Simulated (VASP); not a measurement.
A run of VASP 6.6.1 is set up as follows.

The input INCAR:

```
  PREC = Accurate
  ENCUT = 520
  EDIFF = 1E-6
  ISMEAR = 1
  SIGMA = 0.2
  LREAL = False
  LASPH = True
  NELM = 60
  ALGO = Normal
  ISIF = 2
  LWAVE = False
  LCHARG = False
  GGA = PS
  IBRION = 2
  NSW = 40
  EDIFFG = -0.01
```

File KPOINTS:

```
regular mesh
0
Gamma
  6 6 6
```

Contents of POSCAR:

```
Y5Mo
1.0
    2.9403403500      1.6976062900      5.5525671600
   -2.9403403500      1.6976062900      5.5525671600
    0.0000000000     -3.3952125900      5.5525671600
Y Mo
5 1
Direct
    0.1663894200      0.8336105800      0.5000000000
    0.8336105800      0.5000000000      0.1663894200
    0.5000000000      0.1663894200      0.8336105800
    0.3326867200      0.3326867200      0.3326867200
    0.6673132800      0.6673132800      0.6673132800
    0.0000000000      0.0000000000      0.0000000000
```

Potentials or basis: VASP PAW PBE potentials, release 64 (Y_sv, Mo_sv).

Command:

```console
$ cat potpaw_PBE.64/Y_sv/POTCAR potpaw_PBE.64/Mo_sv/POTCAR > POTCAR
$ mpirun -np 1 vasp_std > vasp.out
```

**Question.** Estimate the band gap on the k mesh.

**Answer.** None (metal or under the smearing width).

**Question.** Estimate the energy gained by relaxing.

**Answer.** 19.3 meV/atom.

Step by step:
```tsv
step	energy change (eV)	largest force (eV/Å)	pressure (GPa)
1	0.0000	0.4716	-2.04
2	-0.0309	0.3578	-2.05
3	-0.0847	0.2615	-2.10
4	-0.0642	0.3685	-2.12
5	-0.0943	0.3064	-2.12
6	-0.1097	0.1638	-2.17
7	-0.1157	0.0074	-2.23
```

Caveat: the PAW data sets were made with another functional, which shifts forces and pressure a little.

The PBEsol relaxation behind this (6 atoms in its input) took 22 min (wall time) on one MPI rank of AMD EPYC 9R14 (Zen 4). The host was shared with other jobs, which can slow a run.
